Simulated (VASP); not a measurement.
Level of theory: PBE GGA, VASP's PBE PAW potentials (set 64) (plane waves; VASP).

A VASP calculation is set up with these files.

INCAR:
```
ALGO = Normal
EDIFF = 1E-6
ENCUT = 400
GGA = PE
ISIF = 2
ISMEAR = 0
LASPH = .TRUE.
LCHARG = .FALSE.
LREAL = .FALSE.
LWAVE = .FALSE.
NELM = 100
PREC = Accurate
SIGMA = 0.01
SYSTEM = SiC
```

### POSCAR
```
SiC
1
    0.0000000000     2.1393330000     2.1393330000
    2.1393330000     0.0000000000     2.1393330000
    2.1393330000     2.1393330000     0.0000000000
Si C
1 1
Direct
  0.2500000000   0.2500000000   0.2500000000
  0.0000000000   0.0000000000   0.0000000000
```

File KPOINTS:
```
Automatic mesh
0
Gamma
15 15 15
0 0 0
```

POTCAR, in this order: Si C (PBE.64 set). Program: vasp_std.

Output of the run:

File OUTCAR:
```
 ion  position               nearest neighbor table
   1  0.250  0.250  0.250-   2 1.85   2 1.85   2 1.85   2 1.85
   2  0.000  0.000  0.000-   1 1.85   1 1.85   1 1.85   1 1.85
  LATTYP: Found a face centered cubic cell.
 ALAT       =     4.2786660000
 Subroutine PRICEL returns:
 Original cell was already a primitive cell.
 Subroutine GETGRP returns: Found 24 space group operations
The static configuration has the point symmetry T_d .
The dynamic configuration has the point symmetry T_d .
 Subroutine INISYM returns: Found 24 space group operations
 Subroutine IBZKPT returns following result:
 Found    120 irreducible k-points:

 Following reciprocal coordinates:
            Coordinates               Weight
  0.000000  0.000000  0.000000      1.000000
  0.066667  0.000000  0.000000      8.000000
  0.133333  0.000000  0.000000      8.000000
  0.200000  0.000000  0.000000      8.000000
  0.266667  0.000000  0.000000      8.000000
  0.333333  0.000000  0.000000      8.000000
  0.400000  0.000000  0.000000      8.000000
  0.466667  0.000000  0.000000      8.000000
  0.066667  0.066667  0.000000      6.000000
...
```

### OSZICAR
```
       N       E                     dE             d eps       ncg     rms          rms(c)
DAV:   1     0.227711829325E+01    0.22771E+01   -0.35778E+03  1928   0.737E+02
DAV:   2    -0.167129540027E+02   -0.18990E+02   -0.17522E+02  2984   0.922E+01
DAV:   3    -0.169914093973E+02   -0.27846E+00   -0.27846E+00  2216   0.144E+01
DAV:   4    -0.169920832065E+02   -0.67381E-03   -0.67381E-03  3088   0.738E-01
DAV:   5    -0.169920834336E+02   -0.22718E-06   -0.22718E-06  2256   0.100E-02    0.938E+00
DAV:   6    -0.150768090199E+02    0.19153E+01   -0.75666E+00  2072   0.159E+01    0.421E+00
DAV:   7    -0.150024262807E+02    0.74383E-01   -0.43128E-01  3024   0.454E+00    0.190E+00
DAV:   8    -0.149944016107E+02    0.80247E-02   -0.19529E-02  1976   0.127E+00    0.155E-01
DAV:   9    -0.149946783229E+02   -0.27671E-03   -0.68935E-04  3024   0.232E-01    0.104E-01
DAV:  10    -0.149947759677E+02   -0.97645E-04   -0.17496E-04  2488   0.108E-01    0.217E-02
DAV:  11    -0.149947767924E+02   -0.82475E-06   -0.29158E-05  2400   0.343E-02    0.508E-03
DAV:  12    -0.149947770491E+02   -0.25669E-06   -0.10573E-06  1464   0.829E-03
   1 F= -.14994777E+02 E0= -.14994777E+02  d E =-.128568E-34
```

### OUTCAR
```
------------------------ aborting loop because EDIFF is reached ----------------------------------------
  FORCE on cell =-STRESS in cart. coord.  units (eV):
  Direction    XX          YY          ZZ          XY          YZ          ZX
  --------------------------------------------------------------------------------------
  Total        1.9265404      1.9265404      1.9265404     -0.0000000      0.0000000     -0.0000000
  in kB      157.6244353    157.6244353    157.6244353     -0.0000000      0.0000000     -0.0000000
  external PRESSURE =     157.6244353 kB  Pullay stress =       0.0000000 kB
  volume of cell :       19.58
      direct lattice vectors                 reciprocal lattice vectors
     0.000000000  2.139333000  2.139333000    -0.233717705  0.233717705  0.233717705
     2.139333000  0.000000000  2.139333000     0.233717705 -0.233717705  0.233717705
     2.139333000  2.139333000  0.000000000     0.233717705  0.233717705 -0.233717705
  FREE ENERGIE OF THE ION-ELECTRON SYSTEM (eV)
  ---------------------------------------------------
  free  energy   TOTEN  =       -14.9947770491 eV

  energy  without entropy=      -14.9947770491  energy(sigma->0) =      -14.99477705
```
(Selected blocks of OUTCAR.)

**OUTCAR**
```
 val. band max:        8.7383418741   @ k =   0.0000   0.0000   0.0000

 cond. band min:      10.0970983320   @ k =   0.4667   0.4667   0.0000


 Fermi energy:         8.8208863923

 k-point     1 :       0.0000    0.0000    0.0000
  band No.  band energies     occupation
      1      -7.1075      2.00000
      2       8.7383      2.00000
      3       8.7383      2.00000
      4       8.7383      2.00000
      5      15.6148      0.00000
      6      16.4403      0.00000
      7      16.4403      0.00000
      8      16.4403      0.00000

 k-point     2 :       0.0667    0.0000    0.0000
  band No.  band energies     occupation
      1      -7.0167      2.00000
      2       8.2558      2.00000
      3       8.6761      2.00000
      4       8.6761      2.00000
      5      15.7668      0.00000
      6      16.5506      0.00000
      7      16.5608      0.00000
      8      16.5608      0.00000

 k-point     3 :       0.1333    0.0000    0.0000
  band No.  band energies     occupation
      1      -6.7457      2.00000
      2       7.0621      2.00000
      3       8.5109      2.00000
      4       8.5109      2.00000
      5      15.7065      0.00000
      6      16.8384      0.00000
      7      16.8384      0.00000
      8      17.1895      0.00000

 k-point     4 :       0.2000    0.0000    0.0000
  band No.  band energies     occupation
      1      -6.2999      2.00000
      2       5.5467      2.00000
      3       8.2921      2.00000
      4       8.2921      2.00000
      5      15.4345      0.00000
      6      17.0374      0.00000
      7      17.0374      0.00000
      8      18.0514      0.00000

 k-point     5 :       0.2667    0.0000    0.0000
  band No.  band energies     occupation
      1      -5.6905      2.00000
      2       3.9446      2.00000
      3       8.0716      2.00000
      4       8.0716      2.00000
      5      15.1511      0.00000
      6      16.9523      0.00000
      7      16.9523      0.00000
...
```

At this cut-off the stress carries a Pulay error, which pulls relaxed volumes low.

The structure comes from a computed database's SiC entry; how it stands against other phases isn't given here. The cell is zincblende SiC, scaled down from that entry on purpose and not relaxed, hence the large positive pressure. The odd mesh misses X, where the conduction band of zincblende SiC has its minimum, so the printed band minimum lies slightly too high. The run is one of a series of settings (KPOINTS 15×15×15 Γ-centred mesh against the base run), some of them coarse on purpose.
